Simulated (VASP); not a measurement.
Wanted: the native input for a VASP 6.6.1 run.

| Item | Value |
| --- | --- |
| Task | single point |
| Functional | PBE |
| Potentials or basis | VASP PAW PBE potentials, release 64 (Si, B, F) |
| Cutoff | 520 eV |
| k mesh | 8 × 8 × 8 |
| Occupations | gaussian, width 0.1 eV |
| Spin | no spin polarisation |
| Dipole correction | no |
| Further INCAR settings | ALGO = Fast; EDIFF = 1e-07; NBANDS = 42 |

The structure of Si4B2F lies in POSCAR:

```
Si4B2F
1.0
    0.0000000000      4.6431755591      4.6431755591
    4.6431755591      0.0000000000      4.6431755591
    4.6431755591      4.6431755591      0.0000000000
Si B F
8 4 2
Direct
    0.8974299138      0.8974299138      0.8974299138
    0.9422897415      0.3525700862      0.3525700862
    0.8974299138      0.8974299138      0.3077102585
    0.3525700862      0.9422897415      0.3525700862
    0.3077102585      0.8974299138      0.8974299138
    0.3525700862      0.3525700862      0.3525700862
    0.8974299138      0.3077102585      0.8974299138
    0.3525700862      0.3525700862      0.9422897415
    0.1250000000      0.1250000000      0.1250000000
    0.6250000000      0.1250000000      0.1250000000
    0.1250000000      0.1250000000      0.6250000000
    0.1250000000      0.6250000000      0.1250000000
    0.5000000000      0.5000000000      0.5000000000
    0.7500000000      0.7500000000      0.7500000000
```

The cell was built by a generator and needn't be a form met in nature.

These files were run (other wordings do the same):

INCAR

```
SYSTEM = Si4B2F
PREC     = Accurate       ! precision mode
ENCUT    = 520            ! plane-wave cutoff, eV
EDIFF    = 1E-7           ! SCF threshold, eV
ISMEAR   = 0              ! smearing method
SIGMA    = 0.1            ! smearing width, eV
LREAL    = .FALSE.        ! projectors in reciprocal space
LASPH    = .TRUE.         ! aspherical terms in the spheres
NELM     = 100            ! most SCF steps
ALGO     = Fast           ! electronic algorithm
ISIF     = 2              ! what is computed and relaxed
LWAVE    = .FALSE.        ! write WAVECAR
LCHARG   = .FALSE.        ! write CHGCAR
GGA      = PE             ! functional
NBANDS   = 42             ! bands
```

KPOINTS

```
Automatic mesh
0
G
  8 8 8
  0 0 0
```

Potentials or basis: VASP PAW PBE potentials, release 64 (Si, B, F).

Launch:

```bash
$ cat potpaw_PBE.64/Si/POTCAR potpaw_PBE.64/B/POTCAR potpaw_PBE.64/F/POTCAR > POTCAR
$ mpirun -np 1 vasp_std > vasp.out
```

Results of the run:

The pressure is -0.1 GPa, the largest force is 0.020 eV/Å and the band gap on the k mesh is none (metal or under the smearing width).

Run time: 4.5 min on 1 thread of Intel(R) Xeon(R) Platinum 8488C (Sapphire Rapids) (shared host), peak memory 0.44 GiB.
